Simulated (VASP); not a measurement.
Consider the following.

```yaml
crystal:
  lattice:
    - [0.01035, 2.07058, 2.07058]
    - [2.08093, 0.00000, 2.08093]
    - [2.07058, 2.07058, 0.01035]
  atoms:
    - { symbol: Ag, position: [0.00000, 0.00000, 0.00000] }
```

Level of theory: PBE GGA, VASP's PBE PAW potentials (set 64) (plane waves; VASP 6.6.1). Run with 480 eV cut-off, 14×14×14 Γ-centred mesh, first-order Methfessel-Paxton smearing of 0.10 eV, potentials Ag.

Question: Estimate the energy per atom (σ→0), band gap (on the k-mesh) with the smallest direct gap where there is one.

Answer: 
The band gap (on the k-mesh) comes out as none (metal, semimetal or under 0.01 eV) and the energy per atom (σ→0) comes out as -2.717 eV/atom.

Total energies compare only between runs with the same potentials, cut-off and functional.

The compound is Ag in the fcc structure. This cell was strained or had an atom moved on purpose.
